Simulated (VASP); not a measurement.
# YP in VASP: notebook, part 2 of 2

VASP 6.6.1. The steps go on from the part before.

## Step 4: Single point, PBE (shear xy strain +2.5%)

The input, INCAR:

```
PREC = Accurate ; ENCUT = 500
EDIFF = 1E-6 ; ISMEAR = 0
SIGMA = 0.01 ; LREAL = F
LASPH = T ; NELM = 120
ALGO = Normal ; ISIF = 2
LWAVE = F ; LCHARG = F
GGA = PE ; NBANDS = 15
GGA_COMPAT = F
```

The input, KPOINTS:

```
Automatic mesh
0
Gamma
  4 4 4
```

The input, POSCAR:

```
YP
1.0
    0.0393111949      3.1448955956      3.1448955956
    3.1448955956      0.0393111949      3.1448955956
    3.1842067905      3.1842067905      0.0000000000
Y P
1 1
Direct
    0.0025012234      0.0025012234     -0.0025012234
    0.2474987766      0.2474987766      0.2525012234
```

Potentials or basis: VASP PAW PBE potentials, release 64 (Y_sv, P).

Launch:

```
$ cat potpaw_PBE.64/Y_sv/POTCAR potpaw_PBE.64/P/POTCAR > POTCAR
$ mpirun -np 1 vasp_std > vasp.out
```

OUTCAR:

```text
PREC = Accurate
   ENCUT = 500
   EDIFF = 1E-6
   ISMEAR = 0
   LREAL = F
   LASPH = T
   NELM = 120
   ISIF = 2
   GGA = PE

 ion  position               nearest neighbor table
   1  0.003  0.003  0.997-   2 2.72   2 2.72   2 2.73   2 2.73
   2  0.247  0.247  0.253-   1 2.72   1 2.72   1 2.73   1 2.73

  LATTYP: Found a body centered orthorhombic cell.
 ALAT       =     4.3919595786
 B/A-ratio  =     1.0253164557
 C/A-ratio  =     1.4321149999

  Lattice vectors:

 A1 = (   3.1448955956,   0.0393111949,  -3.1448955956)
 A2 = (  -3.1448955956,  -0.0393111949,  -3.1448955956)
 A3 = (   0.0393111949,   3.1448955956,   3.1448955956)

Analysis of symmetry for initial positions (statically):
=====================================================================
 Subroutine PRICEL returns:
 Original cell was already a primitive cell.

 Routine SETGRP: Setting up the symmetry group for a
 body centered orthorhombic supercell.

 Subroutine GETGRP returns: Found  4 space group operations
 (whereof  4 operations were pure point group operations)
 out of a pool of  8 trial point group operations.

The static configuration has the point symmetry C_2v.

Analysis of symmetry for dynamics (positions and initial velocities):
=====================================================================
 Subroutine PRICEL returns:
 Original cell was already a primitive cell.

 Routine SETGRP: Setting up the symmetry group for a
 body centered orthorhombic supercell.

 Subroutine GETGRP returns: Found  4 space group operations
 (whereof  4 operations were pure point group operations)
 out of a pool of  8 trial point group operations.

The dynamic configuration has the point symmetry C_2v.

 Subroutine INISYM returns: Found  4 space group operations
 (whereof  4 operations are pure point group operations),
 and found     1 'primitive' translations

----------------------------------------------------------------------------------------
[... 114 lines left out ...]
   IVDW    =     0    specifies the selected vdW correction
   LEPSILON=     F    determine dielectric tensor
   LRPA    =     F    only Hartree local field effects (RPA)
 non-spin polarized calculation
 Gauss-broadening in eV      SIGMA  =   0.01
  energy-cutoff  :      500.00
  volume of cell :       62.20
 maximum number of plane-waves:      1589
   NGX = 17   NGY = 17   NGZ = 17

 number of electron      16.0000000 magnetization

 Free energy of the ion-electron system (eV)
  ---------------------------------------------------
  ext. energy  EPLUGINS =         0.00000000
  ---------------------------------------------------
  free energy    TOTEN  =       -14.03890836 eV

  energy without entropy =      -14.03890836  energy(sigma->0) =      -14.03890836

 E-fermi :   1.6224     XC(G=0):  -8.4960

 val. band max:        1.5046867125   @ k =   0.5000   0.5000   0.0000
 cond. band min:       3.0837379171   @ k =   0.5000   0.5000   0.0000
 fundamental gap:      1.5790512047
 Fermi energy:         1.6224449957

 k-point     1 :       0.0000    0.0000    0.0000
  band No.  band energies     occupation
      1     -40.1638      2.00000
      2     -20.1357      2.00000
      3     -20.1355      2.00000
      4     -20.1349      2.00000
      5      -7.1085      2.00000
      6       0.5731      2.00000
      7       0.6305      2.00000
      8       0.6933      2.00000
      9       4.4116      0.00000
     10       4.8411      0.00000
     11       4.8469      0.00000
     12       8.2886      0.00000
     13       8.3640      0.00000
     14       8.4481      0.00000
[... 293 lines left out ...]
      2     -20.2125      2.00000
      3     -20.1821      2.00000
      4     -20.1666      2.00000
      5      -6.2645      2.00000
      6       0.1929      2.00000
      7       0.3908      2.00000
      8       1.4141      2.00000
      9       3.1121      0.00000
     10       4.6270      0.00000
     11       5.7351      0.00000
     12       6.3014      0.00000
     13       7.4390      0.00000
     14      10.2743      0.00000
     15      10.4788      0.00000

------------------------ aborting loop because EDIFF is reached ----------------------------------------

  FORCE on cell =-STRESS in cart. coord.  units (eV):
  Direction    XX          YY          ZZ          XY          YZ          ZX
  --------------------------------------------------------------------------------------
  -------------------------------------------------------------------------------------
  Total       -0.0264978     -0.0264978     -0.0414626     -0.1376156      0.0000000      0.0000000
  in kB       -0.6825577     -0.6825577     -1.0680363     -3.5448460      0.0000000      0.0000000
  external PRESSURE =      -0.8110506 kB  Pullay stress =       0.0000000 kB

 VOLUME and BASIS-vectors are now :
 -----------------------------------------------------------------------------
  energy-cutoff  :      500.00
  volume of cell :       62.20
      direct lattice vectors                 reciprocal lattice vectors
     0.039311195  3.144895596  3.144895596    -0.161000293  0.161000293  0.158987790
     3.144895596  0.039311195  3.144895596     0.161000293 -0.161000293  0.158987790
     3.184206791  3.184206791  0.000000000     0.157024978  0.157024978 -0.158987790

 POSITION                                       TOTAL-FORCE (eV/Angst)
 -----------------------------------------------------------------------------------
      3.18421      3.18421      0.01573        -0.000000     -0.000000      0.002401
      1.59210      1.59210      1.55672         0.000000      0.000000     -0.002401
 -----------------------------------------------------------------------------------
    total drift:                               -0.000001     -0.000001      0.000008

  FREE ENERGIE OF THE ION-ELECTRON SYSTEM (eV)
  ---------------------------------------------------
  free  energy   TOTEN  =       -14.0389083644 eV

  energy  without entropy=      -14.0389083644  energy(sigma->0) =      -14.03890836
```

OSZICAR:

```text
N       E                     dE             d eps       ncg     rms          rms(c)
DAV:   1     0.465891378864E+02    0.46589E+02   -0.72821E+03   540   0.931E+02
DAV:   2    -0.124285633772E+02   -0.59018E+02   -0.53575E+02   702   0.179E+02
DAV:   3    -0.156337061757E+02   -0.32051E+01   -0.31735E+01   837   0.322E+01
DAV:   4    -0.157670157238E+02   -0.13331E+00   -0.13327E+00   717   0.626E+00
DAV:   5    -0.157685288681E+02   -0.15131E-02   -0.15129E-02   834   0.651E-01    0.249E+01
DAV:   6    -0.140721181810E+02    0.16964E+01   -0.28130E+00   589   0.842E+00    0.193E+01
DAV:   7    -0.140413634101E+02    0.30755E-01   -0.78625E-01   767   0.448E+00    0.848E+00
DAV:   8    -0.140438725956E+02   -0.25092E-02   -0.15587E-01   631   0.221E+00    0.379E-01
DAV:   9    -0.140389553815E+02    0.49172E-02   -0.22869E-02   662   0.843E-01    0.236E-01
DAV:  10    -0.140387966334E+02    0.15875E-03   -0.14172E-03   659   0.287E-01    0.215E-01
DAV:  11    -0.140388925594E+02   -0.95926E-04   -0.33833E-04   725   0.132E-01    0.913E-02
DAV:  12    -0.140388994423E+02   -0.68828E-05   -0.23773E-05   659   0.361E-02    0.194E-02
DAV:  13    -0.140389079523E+02   -0.85100E-05   -0.12237E-05   660   0.191E-02    0.465E-03
DAV:  14    -0.140389083644E+02   -0.41209E-06   -0.64023E-07   655   0.481E-03
   1 F= -.14038908E+02 E0= -.14038908E+02  d E =-.526710E-64
```

It took 12 s on 1 thread of Intel Xeon Platinum 8488C (Sapphire Rapids), shared host; peak memory 0.2 GiB.

What came out:

```
Free energy            : -14.0389 eV
Pressure               : -0.1 GPa
Band gap on the k mesh : 1.58 eV
```

Forces on the atoms (eV/Å):
```
Y    0.000  0.000  0.002
P    0.000  0.000 -0.002
```

Caveat: the k points lie up to 0.44 Å⁻¹ apart; the cell differs from its parent crystal (shear xy strain +2.5%); the structure was generated, so it needn't be the stable form of YP.

## Step 5: The runs side by side

| cell | gap on the mesh (eV) | pressure (GPa) |
| --- | --- | --- |
| a = 4.474, b = 4.474, c = 4.359 Å, angles 60.9, 60.9, 58.3°, 2 atoms, epitaxial xy strain -2.0% | 1.43 | 0.4 |
| a = 4.522 Å, angles 58.9°, 2 atoms, strain along [111] +2.5% | 1.63 | -1.4 |
| a = 4.448, b = 4.448, c = 4.503 Å, angles 59.6, 59.6, 59.2°, 2 atoms, shear xy strain +2.5% | 1.58 | -0.1 |

Alike in all rows: task single point; level PBE; potentials or basis VASP PAW PBE potentials, release 64 (Y_sv, P); no spin polarisation; k mesh 4 × 4 × 4; cutoff (eV) 500; smearing gaussian 0.01 eV.

Caveats: all runs use coarse meshes; the structure was generated, so it needn't be the stable form of YP.

Total energies depend on the potentials used, so only differences within one code and one set of settings carry meaning.
